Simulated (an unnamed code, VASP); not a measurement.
# ReRh2 (Rh-Re-Rh stack, (111) layers): VASP beside the unnamed code

One calculation is typed for both programs; each brings its own data sets. How far apart do they land? The structure shown is the end of the unnamed-code relaxation below.

Method: plane waves, with VASP 6.6.1 beside it; PBE, in the unnamed code.

## (1) Set-up

The cell holds 3 atoms: 2 Rh and 1 Re. Its edges and angles: a = 2.723 Å, b = 2.723 Å, c = 32.781 Å, α = 90.0°, β = 90.0°, γ = 120.0°. It derives from ReRh2. Vacuum lies along c. The height across the vacuum is the one that the program set for its solve, not the one typed.

## (2) the unnamed code: relaxation, PBE

The unnamed code runs on its PAW soft_1 files.

This run makes the geometry at which the two programs are then compared.

input.yaml reads:

```yaml
crystal:
  lattice:
    - [2.74983, 0.0, 0.0]
    - [-1.37491, 2.38142, 0.0]
    - [0.0, 0.0, 15.49045]
  atoms:
    - { symbol: Rh, position: [0.0, 0.0, 0.35505756] }
    - { symbol: Re, position: [0.33333333, 0.66666667, 0.5] }
    - { symbol: Rh, position: [0.66666667, 0.33333333, 0.64494244] }
  periodic: [true, true, false]
kpoints:
  mp_grid: { grid: [9, 9, 1] }
hamiltonian:
  xc: pbe
  pseudopotentials: { kind: paw, paw: { folder: soft_1 } }
scf:
  occupations: { method: gaussian, width: 0.1 }
output:
  forces: true
  stress: true
  eigenvalues: true
relax:
  adjacent_minimum: "off"
  f_tol: 0.05
  max_steps: 80
  cell: { stress_2d_tol: 0.02 }
```

Launch:

```
$ dft run input.yaml --threads 4 --pin off --max-ram 12288MiB --backend cpu --events-out ev --progress --plain --runs-dir out
```

Numbers of over 12 decimals in the logs are rounded to 6 here.

What it wrote:

```text
Warning: crystal.periodic: the lattice vector that does not repeat stood 0.000° off the slab's normal, 15.490 Å along it as the deck builds it. The run solves the slab on a vector along the normal, 32.781 Å long, with every atom where it was (on the deck's vector they left 11.00 Å outside them, and the widest stretch free of ions among them is 2.25 Å). A fractional position that the run reports is one of the run's ce [...]
The last accepted step is kept in <dir> (removed where the run ends without a failure and the disk answers)
crystal.periodic: the lattice vector that does not repeat stood 0.000° off the slab's normal, 15.490 Å along it as the deck builds it. The run solves the slab on a vector along the normal, 32.781 Å long, with every atom where it was (on the deck's vector they left 11.00 Å outside them, and the widest stretch free of ions among them is 2.25 Å). A fractional position that the run reports is one of the run's cell, which [...]
Engine: dft, aarch64-unknown-linux-gnu
Pseudopotentials: kind: paw
Pseudopotential: Rh, paw, valence charge 17, recommended cutoff 420 eV (normal), soft_1/Rh.paw
Pseudopotential: Re, paw, valence charge 15, recommended cutoff 420 eV (normal), soft_1/Re.paw
Functional definition: PBE
  parameter kappa = 0.804
  parameter beta = 0.066725
  exchange = pbe_x(kappa = kappa, mu = beta*pi^2/3)
  correlation = pbe_c(beta = beta)
Crystal: 3 atoms, lattice volume = 214.666 Å³
Basis set: ecut = 420 eV, 4195 PW (Γ), exchange–correlation on 40×40×450 points (8 copies of the dense FFT grid, shifted against one another)
Bands: 30, of which v1, the nominal top of the filled ones, is band 25 counted from 1 (24 counted from 0)
Symmetry: 12 space group operations
Space group: P-3m1 (ITA 164), of the structure as read, at distance tolerance 6.0e-5 Å
k-points: 12 of 81
Non-local potential: Rh, projectors of the file, l = 0: 3, l = 1: 2, l = 2: 2, l = 3: 1
Non-local potential: Re, projectors of the file, l = 0: 3, l = 1: 2, l = 2: 2, l = 3: 1
PAW form: soft (Blöchl's): semilocal exchange-correlation on the pseudo side does not see the compensation charge
PAW one-centre angular grid: Rh, 590 points (default); XC on 64 Gauss nodes
PAW one-centre angular grid: Re, 590 points (default); XC on 64 Gauss nodes
Initial density: superposition of atomic densities (neutral atoms: chi_scale 0, normalization atom)
Initial wavefunctions: pseudopotential atomic-orbital guess
Functional: x = pbe(κ = 0.804, μ = 0.219515), c = pbe(β = 0.066725)
SCF iter   1: F=—  HF=-23675.812835 eV  |F-HF|=—  |Δ(HF+E_count)|=         —  Δρ=5.59e-2  dr2=2.15e1  ethr=3.10e-3  ⟨swp⟩=14.7  Hψ=2809  notcnv=0
preconditioner: auto → LDOS  [metal: Δε(μ)=0.094 eV  Ē_g=5.174 eV  σ=0.100 eV  W_gap=0.42  n_scr=22 (ndim 8)  ℏωp=12.7 eV  f_vac=0.735  D(μ)=3.66/eV (n_scr^D=18)  β→1.0]
[...]
SCF iter   7: F=-23674.204792 eV  HF=-23674.204792 eV  |F-HF|=7.21e-8  |Δ(HF+E_count)|=   2.01e-7  Δρ=3.16e-6  dr2=1.35e-8  ethr=6.12e-10  ⟨swp⟩=6.6  Hψ=1426  notcnv=0
SCF 4 converged in 7 iterations: F = -23674.204792 eV  dr2 = 1.35e-8
relax step   4: F+E_penalty+E_count = -23674.20479186 eV  Δ(F+E_penalty+E_count) = -8.287e-3 eV  max|allowed force component| = 5.414e-3 eV/Å  Δτ_max = 0.0238 Å  P = +0.299 N/m  Ω = 210.294 Å³  energy of the carried Pulay correction = +5.035e-4 eV  fix = [c, alpha, beta]  reactions: c +0.000 N/m  (7 SCF iters, dr2 threshold 3.00e-7 eV, accepted)
[...]
relax step   5: F+E_penalty+E_count = -23674.20483254 eV  Δ(F+E_penalty+E_count) = -4.068e-5 eV  max|allowed force component| = 1.890e-3 eV/Å  Δτ_max = 0.0009 Å  P = -0.067 N/m  Ω = 210.620 Å³  energy of the carried Pulay correction = +4.656e-4 eV  fix = [c, alpha, beta]  reactions: c -0.000 N/m  (5 SCF iters, dr2 threshold 1.07e-7 eV, accepted)
[...]
relax step   6: F+E_penalty+E_count = -23674.20484251 eV  Δ(F+E_penalty+E_count) = -9.969e-6 eV  max|allowed force component| = 4.415e-5 eV/Å  Δτ_max = 0.0000 Å  P = +0.000 N/m  Ω = 210.565 Å³  energy of the carried Pulay correction = +4.720e-4 eV  fix = [c, alpha, beta]  reactions: c +0.000 N/m  (5 SCF iters, dr2 threshold 5.36e-9 eV, accepted)
[...]
relax step   7: F+E_penalty+E_count = -23674.20428495 eV  Δ(F+E_penalty+E_count) = +5.576e-4 eV  max|allowed force component| = 2.815e-4 eV/Å  Δτ_max = 0.0000 Å  P = +0.010 N/m  Ω = 210.565 Å³  fix = [c, alpha, beta]  reactions: c +0.000 N/m  stress off target by 9.57e-3 N/m on what of the cell is left free  SCF on the basis re-selected at this cell (its energy is not comparable with the rows above)  (8 SCF iters)
basis re-selected at this cell: Δ(F+E_penalty+E_count) = +5.576e-4 eV, ΔP = +0.010 N/m vs the last step (what re-selecting the basis moved, of the pressure what is left beyond the Pulay correction that the steps carried, after the strain that the cell walked since its last selection, with what the two solves' SCF thresholds leave and, on support functions, any second-order correction that the steps lacked; it is no m [...]
SCF converged after 8 iterations
Free energy (F): -23674.204285 eV
Harris-Foulkes:  -23674.204285 eV  (|F-HF|=4.37e-11)
Internal energy: -23674.190157 eV  (E = F + TS)
E sigma→0 (E₀):  -23674.197221 eV
Entropy (-TS):   -0.014128 eV (-4.709 meV/atom)
Fermi energy:    -4.280677 eV
--- Per-component energies (eV) ---
  E_band       = -1581.156242
  E_kinetic    = 1597.110400
  E_local      = -210476.316775  (includes V_loc(G=0)·N_el)
  E_nonlocal   = 679.080895
  E_hartree    = 104072.389626
  E_xc         = -758.604592
  E_vxc        = -794.340999  (∫ρ·V_xc dr)
  E_paw        = -15912.452465  (= ΣΔE_a)
  E_vpaw       = -731.469059  (= ΣTr[D̂ρ^β])
  E_aug_tail   = 0.000199  (compensation charges beyond the density's cutoff)
  E_ewald      = 97124.602555
  E_smearing   = -0.014128  (= −TS)
  E_closure    = 0.000000  (closes the sum)
  Σ components = -23674.204285   (vs F -23674.204285, Δ=0.00e0)
--- Forces (eV/Å), atoms counted from 1 ---
  atom   1  Rh    -0.00000000    -0.00000000    -0.00028151
  atom   2  Re    -0.00000000     0.00000000     0.00000000
  atom   3  Rh    -0.00000000     0.00000000     0.00028151
  max |Σ_I F_I| component: 9.25e-18 eV/Å
--- 2D stress c σ (N/m, compression-positive) ---
        0.009566       0.000000      -0.000000
        0.000000       0.009566       0.000000
       -0.000000       0.000000       0.000000
  P = ½ c Tr σ = 0.0096 N/m
--- Band table (eV; the first three rows and the last of 12) ---
  k-point 0: bands = [... 21 lower, -6.8274, -6.8274, -5.1286, -5.1286, -4.9878, -4.6695, -4.6695, -3.6419, ... 1 higher]
  k-point 1: bands = [... 21 lower, -6.6615, -6.5232, -6.1395, -5.3265, -5.1979, -4.5132, -4.2113, -3.6092, ... 1 higher]
  k-point 2: bands = [... 21 lower, -6.3489, -5.9487, -5.6934, -5.5206, -5.4634, -4.0611, -3.8865, -2.3856, ... 1 higher]
  k-point 11: bands = [... 21 lower, -6.9425, -4.8384, -4.8384, -3.9567, -3.9567, -2.3543, 2.0477, 3.1164, ... 1 higher]
--- Relaxed structure (6 steps of the walk, 6 accepted, 1 SCFs on fresh bases) ---
  F+E_penalty+E_count = -23674.20428495 eV   max|allowed force component| = 2.815e-4 eV/Å   (the final SCF, on the basis selected at the relaxed cell)
  cell:  # Å, volume = 210.5650 Å³
    - [2.723437, -2.8590462272341887e-6, 0]
    - [-1.361716, 2.358567, 0]
    - [0, 0, 32.780894478792]
  atoms:
    - { symbol: Rh, position: [3.3871438321326246e-18, 0, 0.171620] }
    - { symbol: Re, position: [0.333333, 0.666667, 0.236273] }
    - { symbol: Rh, position: [0.666667, 0.333333, 0.300926] }
```

Elapsed: 13 s, on 4 threads of Arm Neoverse V1, shared host; peak memory 0.55 GiB.

In the SCF lines HF is the Harris–Foulkes energy and dr2 the Hartree energy of the density residual, in eV; the loop may stop once dr2 is under the threshold and the program's other checks hold. Hψ counts applications of the Hamiltonian.

## (3) VASP: single point, PBE

The same cell, functional, mesh and smearing now go to VASP, with its own data sets.

Lines of VASP's logs that name or quote its potential files are left out.

INCAR reads:

```
SYSTEM = ReRh2
PREC     = Accurate       ! precision mode
ENCUT    = 520            ! plane-wave cutoff, eV
EDIFF    = 1E-7           ! SCF threshold, eV
ISMEAR   = 0              ! smearing method
SIGMA    = 0.1            ! smearing width, eV
LREAL    = .FALSE.        ! projectors in reciprocal space
LASPH    = .TRUE.         ! aspherical terms in the spheres
NELM     = 100            ! most SCF steps
ALGO     = Normal         ! electronic algorithm
ISIF     = 2              ! what is computed and relaxed
LWAVE    = .FALSE.        ! write WAVECAR
LCHARG   = .TRUE.         ! write CHGCAR
LDIPOL   = .TRUE.       
IDIPOL   = 3            
DIPOL    = 0.5 0.5 0.236
GGA      = PE             ! functional
LELF     = .TRUE.         ! ELF
LVHAR    = .TRUE.       
LVACPOTAV= .TRUE.       
NBANDS   = 26             ! bands
```

POSCAR reads:

```
ReRh2
1.0
    2.7234374539     -0.0000028590      0.0000000000
   -1.3617162509      2.3585674502      0.0000000000
    0.0000000000      0.0000000000     32.7808944788
Rh Re
2 1
Direct
    0.0000000000      0.0000000000      0.1716195340
    0.6666666667      0.3333333333      0.3009255337
    0.3333333333      0.6666666667      0.2362725338
```

KPOINTS reads:

```
regular mesh
0
G
  9 9 1
  0 0 0
```

The projector-augmented-wave data sets are Rh_pv and Re (PBE family, release 64).

Launch:

```
$ mpirun -np 1 vasp_std > vasp.out
```

What it wrote:

```text
[banner, memory and clock lines left out]
POSCAR found type information on POSCAR RhRe
 POSCAR found :  2 types and       3 ions
 LDA part: xc-table for (Slater+PW92), standard interpolation
 POSCAR, INCAR and KPOINTS ok, starting setup
 FFT: planning ... GRIDC
 FFT: planning ... GRID_SOFT
 FFT: planning ... GRID
 WAVECAR not read
 entering main loop
N       E                     dE             d eps       ncg     rms          rms(c)
DAV:   1     0.235297443921E+03    0.23530E+03   -0.20518E+04  1044   0.119E+03
DAV:   2    -0.202612805365E+02   -0.25556E+03   -0.24669E+03  1022   0.365E+02
DAV:   3    -0.274608401681E+02   -0.71996E+01   -0.66195E+01   984   0.651E+01
DAV:   4    -0.276667994706E+02   -0.20596E+00   -0.20453E+00   904   0.733E+00
DAV:   5    -0.276744898901E+02   -0.76904E-02   -0.76831E-02  1000   0.188E+00    0.334E+01
DAV:   6    -0.263143945019E+02    0.13601E+01   -0.27348E+00   976   0.175E+01    0.130E+01
DAV:   7    -0.266688037465E+02   -0.35441E+00   -0.35593E+00  1200   0.330E+01    0.684E+00
DAV:   8    -0.260002221772E+02    0.66858E+00   -0.30693E+00  1104   0.256E+01    0.152E+00
DAV:   9    -0.259671633210E+02    0.33059E-01   -0.12074E-01  1080   0.555E+00    0.592E-01
DAV:  10    -0.259613887273E+02    0.57746E-02   -0.12242E-02  1032   0.646E-01    0.248E-01
DAV:  11    -0.259606924157E+02    0.69631E-03   -0.64167E-04   984   0.198E-01    0.128E-01
DAV:  12    -0.259603211693E+02    0.37125E-03   -0.60970E-04  1028   0.341E-01    0.412E-02
DAV:  13    -0.259605194439E+02   -0.19827E-03   -0.34222E-04   984   0.192E-01    0.383E-02
DAV:  14    -0.259608045433E+02   -0.28510E-03   -0.36887E-04   964   0.205E-01    0.139E-02
[...]
DAV:  20    -0.259612655604E+02   -0.88400E-05   -0.28525E-07   588   0.261E-03    0.132E-03
DAV:  21    -0.259612681057E+02   -0.25453E-05   -0.51376E-08   546   0.295E-03    0.568E-04
DAV:  22    -0.259612704322E+02   -0.23265E-05   -0.48080E-08   490   0.175E-03    0.785E-04
DAV:  23    -0.259612716372E+02   -0.12050E-05   -0.40820E-08   536   0.179E-03    0.681E-04
DAV:  24    -0.259612722770E+02   -0.63984E-06   -0.16406E-08   490   0.156E-03    0.274E-04
DAV:  25    -0.259612725903E+02   -0.31326E-06   -0.10878E-08   532   0.974E-04    0.172E-04
DAV:  26    -0.259612726938E+02   -0.10355E-06   -0.35969E-09   414   0.101E-03    0.307E-04
DAV:  27    -0.259612727839E+02   -0.90085E-07   -0.29219E-09   414   0.657E-04
   1 F= -.25961273E+02 E0= -.25954180E+02  d E =-.141860E-01
```

(Continued in part 2 of 2.)

[Lines on the potential files, build, host, timing and source positions are cut from VASP's logs without a mark.]

[Logs are printed without paths, hosts, clocks, repeated set-up lines and the standing remarks that a program may print on its own settings, such as how far it seeks lower states.]

[Hosts, paths, dates, database ids (printed as entryN), source tags and the programs' standing remarks are cut or masked in the printed files.]

[VASP runs that did not converge can be left out without a line of their own.]
